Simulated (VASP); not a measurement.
## 1T-SnS2 monolayer: strain energy against biaxial strain, fitted and tested on a withheld row

System: 1T-SnS2 monolayer, 1 Sn and 2 S in the cell. From the study “1T-SnS2 monolayer under biaxial strain”.

Method: monolayer under biaxial strain, PBE + D3(BJ); plane waves and PAW (VASP 6.6.1). Gaps are read on mesh and path and are too small at this level. The small cell can't ripple under compression.

Gaps on mesh and path; the strain energy is without spin-orbit coupling.

Results; the value marked ? is withheld:

| biaxial strain (%) | strain energy (J/m²) |
| --- | --- |
| -4 | 0.1625 |
| -3 | ? |
| -2 | 0.0383 |
| -1 | 0.0092 |
| 0 | 0.0000 |
| 1 | 0.0092 |
| 2 | 0.0356 |
| 3 | 0.0778 |
| 4 | 0.1345 |

**Question.** Choose a law, fit it, and give the withheld strain energy (biaxial strain = -3 %).

**Law.** The elastic energy of a sheet is quadratic in the strain, with a cubic term for the softening under tension; a small linear term takes up residual stress. In symbols, E = c1 ε + c2 ε² + c3 ε³, with strain energy in J/m².

**Fit.** Least squares on 7 rows gives c1 = 0.023875, c2 = 92.7686 and c3 = -233.894.

| biaxial strain (%) | ε | computed | fit | computed − fit |
| --- | --- | --- | --- | --- |
| -4 | -0.04 | 0.1625 | 0.16244 | 0.00006 |
| -2 | -0.02 | 0.0383 | 0.03850 | -0.00020 |
| -1 | -0.01 | 0.0092 | 0.00927 | -0.00007 |
| 1 | 0.01 | 0.0092 | 0.00928 | -0.00008 |
| 2 | 0.02 | 0.0356 | 0.03571 | -0.00011 |
| 3 | 0.03 | 0.0778 | 0.07789 | -0.00009 |
| 4 | 0.04 | 0.1345 | 0.13442 | 0.00008 |

The quadratic coefficient is 92.8 N/m.

**Prediction.** At biaxial strain = -3 %, ε = -0.03, so the law predicts 0.08909 J/m². The computed value is 0.0888 J/m², 0.00029 below the prediction (0.3 % of it). The row lies between fitted rows, so this is an interpolation. The miss is 2.7 times the rms residual of the fit, 0.00011.

Measured cost of this study's runs, whether or not they are used above (VASP, SnS2, 3 atoms, k-mesh 9×9×1, cutoff 350 eV), all on 4 MPI ranks of Intel Xeon Platinum 8559C (Emerald Rapids), shared host:

| run | level | runs | wall time |
| --- | --- | --- | --- |
| cell relaxation | PBE+D3(BJ) | 2 | 7.4 to 25 s each |
| SCF and bands | PBE+D3(BJ) | 1 | 15 s |
| relaxation of atoms | PBE+D3(BJ) | 9 | 7.4 to 18 s each |
| SCF and bands | PBE+D3(BJ), spin-orbit | 9 | 45 to 73 s each |

[Hosts, paths, dates, database ids (printed as entryN), source tags and the programs' standing remarks are cut or masked in the printed files.]

[Runs that stopped without an error message from VASP are left out.]

[In band tables of VASP the shares of atoms and orbitals are scaled to a sum of 1 inside the atoms' spheres.]
